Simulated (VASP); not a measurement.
Calculation: PBE GGA with D4 dispersion, VASP's PBE PAW potentials (set 64) (plane waves; VASP 6.6.1).

VASP input:

### KPOINTS
```
Regular mesh
0
gamma
 7 7 4
```

### INCAR
```
! general
SYSTEM   =  CdSe
PREC     =  Accurate
ENCUT    =  520   ! plane-wave cut-off (eV)
LREAL    =  F   ! projection in real space or not
LASPH    =  T

! electronic loop
EDIFF    =  1E-7
NELM     =  100   ! most electronic steps
ALGO     =  Normal   ! blocked Davidson
LMAXMIX  =  4   ! l cut-off of mixed one-centre charges

! smearing
ISMEAR   =  -5   ! tetrahedra, Bloechl

! functional
GGA      =  PE   ! PBE
IVDW     =  13

! ions
ISIF     =  2   ! forces and stress, cell fixed

! output
LWAVE    =  F
LCHARG   =  T
LORBIT   =  11
NEDOS    =  601

! other
LEFG     =  T
```

File POSCAR:
```
CdSe
1
    2.1671150109    -3.7535530627    -0.0000000000
    2.1671150109     3.7535530627     0.0000000000
    0.0000000000     0.0000000000     7.0675718048
Cd Se
2 2
Direct
  0.6666670000   0.3333330000   0.5000722190
  0.3333330000   0.6666670000   0.0000722190
  0.6666670000   0.3333330000   0.8759277810
  0.3333330000   0.6666670000   0.3759277810
```

POTCAR, in this order: Cd Se (PBE.64 set). Program: vasp_std.

Question: Predict the energy per atom (σ→0), dispersion energy (per mole of four-atom cells).

Answer: 
```
Item                           Result
---------------------  --------------
energy per atom (σ→0)  -3057 meV/atom
dispersion energy       -121.8 kJ/mol
```

### OSZICAR
```
...
DAV:   8    -0.109660157445E+02    0.21193E-02   -0.69315E-02  1134   0.292E+00    0.382E-01
DAV:   9    -0.109659080913E+02    0.10765E-03   -0.99839E-03  1194   0.128E+00    0.130E-01
DAV:  10    -0.109660210618E+02   -0.11297E-03   -0.10424E-03  1188   0.397E-01    0.767E-02
DAV:  11    -0.109661304435E+02   -0.10938E-03   -0.25160E-04  1134   0.108E-01    0.204E-02
DAV:  12    -0.109661160814E+02    0.14362E-04   -0.10066E-04  1342   0.108E-01    0.888E-03
DAV:  13    -0.109661186351E+02   -0.25537E-05   -0.14973E-05  1110   0.326E-02    0.625E-03
DAV:  14    -0.109661186423E+02   -0.71941E-08   -0.95296E-07  1142   0.478E-03
   1 F= -.12228469E+02 E0= -.12228469E+02  d E =0.000000E+00
```

The compound is CdSe in the wurtzite structure. It was relaxed first.
